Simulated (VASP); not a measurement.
# GdO (Pm-3m) in VASP: notebook

Runs on GdO. Level: PBE. Tasks: single point.

Program: VASP 6.6.1. These are calculated values, not measurements. Logs are shortened: lines on timing, memory, paths and dates and some standing lists are left out, and cuts for length are marked.

## 1. Starting point

Symmetry: Pm-3m, No. 221, cubic system. The conventional cell has a = 2.783 Å, b = 2.783 Å, c = 2.783 Å, α = 90.00°, β = 90.00°, γ = 90.00°. Gd (site symmetry m-3m) is surrounded by 8 O at 2.41 Å. O (site symmetry m-3m) is surrounded by 8 Gd at 2.41 Å.

The cell comes from a database or a generator and needn't be the stable form of this composition.

## 2. Single point, PBE, collinear spin, typed start

Contents of INCAR:

```
SYSTEM = GdO
PREC = Accurate
ENCUT = 520
EDIFF = 1E-7
ISMEAR = -1
SIGMA = 0.05
LREAL = .False.
LASPH = .True.
NELM = 150
ALGO = Normal
ISIF = 2
LWAVE = .False.
LCHARG = .True.
ISPIN = 2
MAGMOM = 7 0
LORBIT = 11
LMAXMIX = 6
GGA = PE
LELF = .True.
LVHAR = .True.
NBANDS = 23
```

Contents of KPOINTS:

```
regular mesh
0
Gamma
  9 9 9
  0 0 0
```

Contents of POSCAR:

```
GdO
1.0
    2.7830090742      0.0000000000      0.0000000000
    0.0000000000      2.7830090742      0.0000000000
    0.0000000000      0.0000000000      2.7830090742
Gd O
1 1
Direct
    0.0000000000      0.0000000000      0.0000000000
    0.5000000000      0.5000000000      0.5000000000
```

Potentials or basis: VASP PAW PBE potentials, release 64 (Gd, O).

Run with:

```
> cat potpaw_PBE.64/Gd/POTCAR potpaw_PBE.64/O/POTCAR > POTCAR
> mpirun -np 1 vasp_std > vasp.out
```

OUTCAR:

```text
SYSTEM = GdO
   PREC = Accurate
   ENCUT = 520
   EDIFF = 1E-7
   ISMEAR = -1
   LREAL = .False.
   LASPH = .True.
   NELM = 150
   ISIF = 2
   ISPIN = 2
   LORBIT = 11
   GGA = PE

 ion  position               nearest neighbor table
   1  0.000  0.000  0.000-   2 2.41   2 2.41   2 2.41   2 2.41   2 2.41   2 2.41   2 2.41   2 2.41

   2  0.500  0.500  0.500-   1 2.41   1 2.41   1 2.41   1 2.41   1 2.41   1 2.41   1 2.41   1 2.41

  LATTYP: Found a simple cubic cell.
 ALAT       =     2.7830090742

  Lattice vectors:

 A1 = (   2.7830090742,   0.0000000000,   0.0000000000)
 A2 = (   0.0000000000,   2.7830090742,   0.0000000000)
 A3 = (   0.0000000000,   0.0000000000,   2.7830090742)

Analysis of symmetry for initial positions (statically):
=====================================================================
 Subroutine PRICEL returns:
 Original cell was already a primitive cell.

 Routine SETGRP: Setting up the symmetry group for a
 simple cubic supercell.

 Subroutine GETGRP returns: Found 48 space group operations
 (whereof 48 operations were pure point group operations)
 out of a pool of 48 trial point group operations.

The static configuration has the point symmetry O_h .

Analysis of symmetry for dynamics (positions and initial velocities):
=====================================================================
 Subroutine PRICEL returns:
 Original cell was already a primitive cell.

 Routine SETGRP: Setting up the symmetry group for a
 simple cubic supercell.

 Subroutine GETGRP returns: Found 48 space group operations
 (whereof 48 operations were pure point group operations)
 out of a pool of 48 trial point group operations.

The dynamic configuration has the point symmetry O_h .

Analysis of structural, dynamic, and magnetic symmetry:
=====================================================================
 Subroutine PRICEL returns:
 Original cell was already a primitive cell.

 Routine SETGRP: Setting up the symmetry group for a
 simple cubic supercell.

 Subroutine GETGRP returns: Found 48 space group operations
 (whereof 48 operations were pure point group operations)
 out of a pool of 48 trial point group operations.

The overall configuration has the point symmetry O_h .

 Subroutine INISYM returns: Found 48 space group operations
 (whereof 48 operations are pure point group operations),
 and found     1 'primitive' translations
[... 110 lines left out ...]
   ISMEAR =    -1;   SIGMA  =   0.05  broadening in eV -4-tet -1-fermi 0-gaus
   EFERMI_NEDOS =   21; number of points for ismear=-14 and -15
   IALGO  =     38    algorithm
   IMIX   =      4    mixing-type and parameters
     AMIX     =   0.40;   BMIX     =  1.00
     AMIX_MAG =   1.60;   BMIX_MAG =  1.00
  volume/ion in A,a.u.               =      10.78        72.73
  Fermi-wavevector in a.u.,A,eV,Ry     =   1.696800  3.206487 39.172939  2.879130
  Thomas-Fermi vector in A             =   2.777597
   LORBIT       =     11    0 simple, 1 ext, 2 COOP (PROOUT), +10 PAW based schemes
   GGA     = PE    functional components
   LHFCALC =     F    Hartree Fock is set to
   AEXX    =    0.0000 exact exchange contribution
   IVDW    =     0    specifies the selected vdW correction
   LEPSILON=     F    determine dielectric tensor
   LRPA    =     F    only Hartree local field effects (RPA)
 spin polarized calculation
  energy-cutoff  :      520.00
  volume of cell :       21.55
 maximum number of plane-waves:       588
 NGX is ok and might be reduce to    24
   NGX = 11   NGY = 11   NGZ = 11

 number of electron      24.0000003 magnetization       6.9642741

 Free energy of the ion-electron system (eV)
  ---------------------------------------------------
  ext. energy  EPLUGINS =         0.00000000
  ---------------------------------------------------
  free energy    TOTEN  =       -20.20418914 eV

  energy without entropy =      -20.19595631  energy(sigma->0) =      -20.20007272

 E-fermi :   8.8807     XC(G=0): -13.7224

 val. band max:        8.8800730602   @ k =   0.3333   0.2222   0.1111
 cond. band min:       8.9347125956   @ k =   0.4444   0.1111   0.0000
 fundamental gap:      0.0546395354
 Fermi energy:         8.8807230228

 spin component 1

 k-point     1 :       0.0000    0.0000    0.0000
  band No.  band energies     occupation
      1     -37.0915      1.00000
      2     -13.0806      1.00000
      3     -13.0806      1.00000
      4     -13.0806      1.00000
      5     -12.5312      1.00000
      6       3.4168      1.00000
[... 613 lines left out ...]
     22      24.6944      0.00000
     23      26.2420      0.00000

 [... further k-points ...]

 spin component 2

 k-point     1 :       0.0000    0.0000    0.0000
  band No.  band energies     occupation
      1     -34.1603      1.00000
      2     -12.3755      1.00000
      3     -10.8535      1.00000
      4     -10.8535      1.00000
      5     -10.8535      1.00000
      6       4.2003      1.00000
[... 613 lines left out ...]
     22      25.7585      0.00000
     23      27.1315      0.00000

 [... further k-points ...]
[... 5 lines left out ...]
  --------------------------------------------------------------------------------------
  -------------------------------------------------------------------------------------
  Total        7.4702372      7.4702372      7.4702372     -0.0000000     -0.0000000      0.0000000
  in kB      555.2660358    555.2660358    555.2660358     -0.0000000     -0.0000000      0.0000000
  external PRESSURE =     555.2660358 kB  Pullay stress =       0.0000000 kB

 VOLUME and BASIS-vectors are now :
 -----------------------------------------------------------------------------
  energy-cutoff  :      520.00
  volume of cell :       21.55
      direct lattice vectors                 reciprocal lattice vectors
     2.783009074  0.000000000  0.000000000     0.359323298  0.000000000  0.000000000
     0.000000000  2.783009074  0.000000000     0.000000000  0.359323298  0.000000000
     0.000000000  0.000000000  2.783009074     0.000000000  0.000000000  0.359323298

 POSITION                                       TOTAL-FORCE (eV/Angst)
 -----------------------------------------------------------------------------------
      0.00000      0.00000      0.00000         0.000000      0.000000      0.000000
      1.39150      1.39150      1.39150         0.000000      0.000000      0.000000
 -----------------------------------------------------------------------------------
    total drift:                                0.000000      0.000000     -0.000000

  FREE ENERGIE OF THE ION-ELECTRON SYSTEM (eV)
  ---------------------------------------------------
  free  energy   TOTEN  =       -20.2041891382 eV

  energy  without entropy=      -20.1959563115  energy(sigma->0) =      -20.20007272

 total charge

# of ion       s       p       d       f       tot
--------------------------------------------------
    1        2.028   5.630   0.884   7.151  15.694
    2        1.558   3.525   0.000   0.000   5.083
--------------------------------------------------
tot          3.586   9.156   0.884   7.151  20.777

 magnetization (x)

# of ion       s       p       d       f       tot
--------------------------------------------------
    1        0.002  -0.069   0.129   6.643   6.703
    2        0.001   0.009   0.000   0.000   0.009
--------------------------------------------------
tot          0.002  -0.061   0.129   6.643   6.713
```

stdout:

```text
POSCAR found type information on POSCAR GdO
 POSCAR found :  2 types and       2 ions
 scaLAPACK will be used
 LDA part: xc-table for (Slater+PW92), standard interpolation
 POSCAR, INCAR and KPOINTS ok, starting setup
 FFT: planning ... GRIDC
 FFT: planning ... GRID_SOFT
 FFT: planning ... GRID
 WAVECAR not read
 entering main loop
```

It took 72 s on 1 thread of AMD EPYC 7R43 (Zen 3), shared host; peak memory 0.14 GiB.

Results:

```
Free energy                                           : -20.2042 eV
Pressure                                              : 55.5 GPa
Band gap on the k mesh                                : none (metal or under the smearing width)
Net moment                                            : 6.96 μB per cell
Site moments                                          : Gd +6.70; O +0.01 μB
Valence electrons inside the program's atomic spheres : Gd 15.69; O 5.08
```

Caveat: the pressure on the cell as given is tens of GPa; spin-orbit coupling is left out, which moves the levels of the heavy elements; a cell with one magnetic atom can't hold antiferromagnetic order, which such compounds often take; without U or exact exchange the f levels are misplaced, which can shift volumes. The state reached can hang on the start; a lower one may exist.

(Part 1 of 2 ends here.)
